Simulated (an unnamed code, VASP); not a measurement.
# Cross-check of PtSe2 between VASP and the unnamed code, part 2 of 2

Wanted: the spread between two codes on one cell, functional and k mesh. The structure shown is the start of the unnamed-code relaxation below; VASP solves that cell, so the two are compared at the walk's first step.

VASP 6.6.1 and the unnamed code.

So far. Step 3 (VASP: single point, PBE, start cell, pair 1): The run ends at a pressure of 0.44 GPa, with forces up to 0.15 eV/Å.

### Step 6. VASP: single point, PBE, start cell, pair 2

Level of this step: PBE; plane waves and PAW (Pt, Se) (VASP).

The same cell, functional, mesh and smearing now go to VASP, with its own data sets.

INCAR reads:

```
SYSTEM = PtSe2
PREC = Accurate
ENCUT = 400
EDIFF = 1E-06
NELM = 120
ISMEAR = 0
SIGMA = 0.02
LREAL = .FALSE.
ALGO = Normal
GGA = PE
NBANDS = 17
LASPH = .TRUE.
LORBIT = 11
LWAVE = .FALSE.
LCHARG = .FALSE.
ISIF = 2
LDIPOL = .TRUE.
IDIPOL = 3
DIPOL = 0.5 0.5 0.334
LVHAR = .TRUE.
GGA_COMPAT = .FALSE.
EFERMI = MIDGAP
NELMDL = -8
KPAR = 2
```

POSCAR reads:

```
PtSe2
1.0
    3.6731923677      0.0000000000      0.0000000000
   -1.8365961838      3.2459978606      0.0000000000
    0.0000000000      0.0000000000     29.9272000000
Pt Se
1 2
Direct
    0.0000000000      0.0000000000      0.3341441899
    0.3322672292      0.6645344584      0.3781994974
    0.6677327708      0.3354655416      0.2900888824
```

KPOINTS reads:

```
Automatic mesh
0
Gamma
9 9 1
0 0 0
```

PAW data sets: Pt and Se (PBE family, release 64).

The run is started by

```bash
> mpirun -np 2 vasp_std
```

Numbers of over 12 decimals in the logs are rounded to 6 here.

The log of the run:

```text
[... set-up lines as in an earlier step ...]
 entering main loop
       N       E                     dE             d eps       ncg     rms          rms(c)
DAV:   1     0.162908173932E+03    0.16291E+03   -0.59632E+03   850   0.735E+02
DAV:   2     0.375509012532E+01   -0.15915E+03   -0.14889E+03  1416   0.149E+02
DAV:   3    -0.148322697078E+02   -0.18587E+02   -0.18314E+02  1072   0.659E+01
DAV:   4    -0.151295126416E+02   -0.29724E+00   -0.29623E+00  1142   0.979E+00
[...]
DAV:  25    -0.142830057469E+02   -0.26533E-05   -0.24577E-07   846   0.222E-03    0.217E-03
DAV:  26    -0.142830069218E+02   -0.11748E-05   -0.55413E-08   899   0.116E-03    0.544E-04
DAV:  27    -0.142830071092E+02   -0.18749E-06   -0.21213E-08   970   0.755E-04
   1 F= -.14283007E+02 E0= -.14283007E+02  d E =0.000000E+00
```

OUTCAR, selected parts (step 6):

```text
  Total        1.4169971      0.4503798      0.3027088      0.0000000     -0.1687691     -0.0000000
  in kB        6.3624086      2.0222346      1.3591823      0.0000000     -0.7577840     -0.0000000
  external PRESSURE =       3.2479418 kB  Pullay stress =       0.0000000 kB

 POSITION                                       TOTAL-FORCE (eV/Angst)
 -----------------------------------------------------------------------------------
      0.00000      0.00000     10.00000         0.000000      0.000000      0.000000
      0.00000      2.15708     11.31845        -0.000000     -0.063961      0.125109
      1.83660      1.08892      8.68155         0.000000      0.063961     -0.125109
 -----------------------------------------------------------------------------------
    total drift:                               -0.000000     -0.000000      0.000055

  FREE ENERGIE OF THE ION-ELECTRON SYSTEM (eV)
  ---------------------------------------------------
  free  energy   TOTEN  =       -14.2830071092 eV

  energy  without entropy=      -14.2830071092  energy(sigma->0) =      -14.28300711

[... 1 part as in an earlier step ...]

[... 2 further parts left out ...]
[key lines of the parts left out:]
E-fermi :  -3.0759
```

The run ends at a pressure of 0.32 GPa, with forces up to 0.14 eV/Å.

### Step 7. Comparison

What differs besides the data sets and the points named for the pairs above, as far as they apply: the data sets hold 50 valence electrons in the unnamed code (on its PAW soft_1 files) and 22 in VASP. Total energies have different zeros and are not compared.

Forces (eV/Å; atoms numbered as in POSCAR):

```csv
atom,"unnamed code x, y, z","VASP x, y, z"
Pt1,"0.000, 0.000, 0.000","0.000, 0.000, 0.000"
Se2,"0.000, -0.064, 0.124","0.000, -0.064, 0.125"
Se3,"0.000, 0.064, -0.124","0.000, 0.064, -0.125"
```

The forces differ by 0.3 meV/Å r.m.s., which is 0.5 % of the r.m.s. force of 0.066 eV/Å (both taken over all components). Where the cell holds vacuum, a pressure given here is an average over it and none of the material.

### Step 8. The unnamed code: relaxation, PBE

The two programs are compared at the cell with which this relaxation starts, whose forces are those of its first step.

The structure compared here is the start of the unnamed-code relaxation; VASP solves that cell, so the two are compared at the walk's first step.

input.yaml reads:

```yaml
crystal:
  lattice:
    - [3.7481554773, 0.0, 0.0]
    - [-1.8740777386, 3.1810779034, 0.0]
    - [0.0, 0.0, 29.9272]
  atoms:
    - { symbol: Pt, position: [0.0, 0.0, 0.3341441899] }
    - { symbol: Se, position: [0.3344117915, 0.668823583, 0.3781995249] }
    - { symbol: Se, position: [0.6655882085, 0.331176417, 0.2900888549] }
  periodic: [true, true, false]
kpoints:
  mp_grid: { grid: [9, 9, 1] }
hamiltonian:
  xc: pbe
  pseudopotentials: { kind: paw, paw: { folder: soft_1 } }
scf:
  occupations: { method: gaussian, width: 0.02 }
output:
  forces: true
  stress: true
  eigenvalues: true
relax:
  adjacent_minimum: "off"
  f_tol: 0.001
  max_steps: 60
```

The run is started by

```bash
> dft run input.yaml --threads 4 --pin off --max-ram 16384MiB --backend cpu --events-out ev --progress --plain --runs-dir out
```

The log of the run:

```text
[...]
Crystal: 3 atoms, lattice volume = 356.827 Å³
Basis set: ecut = 420 eV, 7005 PW (Γ), exchange–correlation on 54×50×432 points (8 copies of the dense FFT grid, shifted against one another)
Bands: 30, of which v1, the nominal top of the filled ones, is band 25 counted from 1 (24 counted from 0)
Symmetry: 4 space group operations
[...]
--- Relaxed structure (5 steps of the walk, 5 accepted, 0 SCFs on fresh bases) ---
  F+E_penalty+E_count = -23464.06005977 eV   max|allowed force component| = 9.529e-5 eV/Å
  cell:  # Å, volume = 356.8272 Å³
    - [3.7481554773, -2.9456730828830024e-11, 0.0]
    - [-1.874077738625, 3.181078, 0.0]
    - [0.0, 0.0, 29.9272]
  atoms:
    - { symbol: Pt, position: [0, 0, 0.334144] }
    - { symbol: Se, position: [0.335580, 0.671160, 0.378555] }
    - { symbol: Se, position: [0.664420, 0.328840, 0.289734] }
[key lines of the parts left out:]
SCF converged after 2 iterations
Free energy (F): -23464.060060 eV
Fermi energy:    -4.941277 eV
P = ½ c Tr σ = 0.9370 N/m
```

The job ended after 17 s (4 threads of Arm Neoverse V2, shared host; peak memory 0.76 GiB).

### Step 9. VASP: single point, PBE, start cell, pair 3

The same cell, functional, mesh and smearing now go to VASP, with its own data sets.

INCAR is that of step 6.

POSCAR reads:

```
PtSe2
1.0
    3.7481554773      0.0000000000      0.0000000000
   -1.8740777386      3.1810779034      0.0000000000
    0.0000000000      0.0000000000     29.9272000000
Pt Se
1 2
Direct
    0.0000000000      0.0000000000      0.3341441899
    0.3344117963      0.6688235926      0.3781995309
    0.6655882037      0.3311764074      0.2900888489
```

KPOINTS is that of step 6.

The run is started by

```bash
> mpirun -np 2 vasp_std
```

The log of the run:

```text
[... set-up lines as in an earlier step ...]
 entering main loop
       N       E                     dE             d eps       ncg     rms          rms(c)
DAV:   1     0.164976981001E+03    0.16498E+03   -0.60238E+03   850   0.739E+02
DAV:   2     0.432485836981E+01   -0.16065E+03   -0.15137E+03  1401   0.149E+02
DAV:   3    -0.148534833454E+02   -0.19178E+02   -0.18925E+02  1102   0.665E+01
DAV:   4    -0.151295172142E+02   -0.27603E+00   -0.27541E+00  1118   0.962E+00
[...]
DAV:  25    -0.142829825974E+02   -0.25016E-05   -0.26566E-07   844   0.235E-03    0.233E-03
DAV:  26    -0.142829837698E+02   -0.11724E-05   -0.73757E-08   888   0.140E-03    0.405E-04
DAV:  27    -0.142829838919E+02   -0.12212E-06   -0.10444E-08   985   0.547E-04
   1 F= -.14282984E+02 E0= -.14282984E+02  d E =0.000000E+00
```

From OUTCAR (step 9):

```text
  Total        0.4442293      1.4229844      0.3025107      0.0000000      0.1776422      0.0000000
  in kB        1.9946181      6.3892920      1.3582924      0.0000000      0.7976251      0.0000000
  external PRESSURE =       3.2474008 kB  Pullay stress =       0.0000000 kB

 POSITION                                       TOTAL-FORCE (eV/Angst)
 -----------------------------------------------------------------------------------
      0.00000      0.00000     10.00000         0.000000      0.000000      0.000000
      0.00000      2.12758     11.31845         0.000000      0.067482      0.125232
      1.87408      1.05350      8.68155        -0.000000     -0.067482     -0.125232
 -----------------------------------------------------------------------------------
    total drift:                               -0.000000      0.000000      0.000055

  FREE ENERGIE OF THE ION-ELECTRON SYSTEM (eV)
  ---------------------------------------------------
  free  energy   TOTEN  =       -14.2829838919 eV

  energy  without entropy=      -14.2829838919  energy(sigma->0) =      -14.28298389

[... 1 part as in an earlier step ...]

[... 2 further parts left out ...]
[key lines of the parts left out:]
E-fermi :  -3.0696
```

The run ends at a pressure of 0.32 GPa, with forces up to 0.14 eV/Å.

### Step 10. Side by side

What differs besides the data sets and the points named for the pairs above, as far as they apply: the data sets hold 50 valence electrons in the unnamed code (on its PAW soft_1 files) and 22 in VASP. Total energies have different zeros and are not compared.

Forces (eV/Å; atoms numbered as in POSCAR):

```csv
atom,"unnamed code x, y, z","VASP x, y, z"
Pt1,"0.000, 0.000, 0.000","0.000, 0.000, 0.000"
Se2,"0.000, 0.067, 0.125","0.000, 0.067, 0.125"
Se3,"0.000, -0.067, -0.125","0.000, -0.067, -0.125"
```

The forces differ by 0.3 meV/Å r.m.s., which is 0.5 % of the r.m.s. force of 0.067 eV/Å (both taken over all components). Where the cell holds vacuum, a pressure given here is an average over it and none of the material.

### Step 11. Results

| Quantity | Value |
| --- | --- |
| r.m.s. force difference (single point, PBE, start cell, pair 1) | 0.47 meV/Å |
| r.m.s. force difference (single point, PBE, start cell, pair 2) | 0.32 meV/Å |
| r.m.s. force difference (single point, PBE, start cell, pair 3) | 0.34 meV/Å |

What this shows: The r.m.s. force difference is 0.47 meV/Å (single point, PBE, start cell, pair 1), within the 12 meV/Å picked in this series as the mark of a large difference. The data sets hold unlike numbers of valence electrons (50 in the unnamed code and 22 in VASP), so part of the differences may come from the potentials. 13 further pairs of this series are not shown here. Such differences can come from data sets, numerical settings and the points named under the comparisons, not from the functional's error against experiment.

[Lines on the potential files, build, host, timing and source positions are cut from VASP's logs without a mark.]

[Logs are printed without paths, hosts, clocks, repeated set-up lines and the standing remarks that a program may print on its own settings, such as how far it seeks lower states.]

[Hosts, paths, dates, database ids (printed as entryN), source tags and the programs' standing remarks are cut or masked in the printed files.]

[VASP runs that did not converge can be left out without a line of their own.]
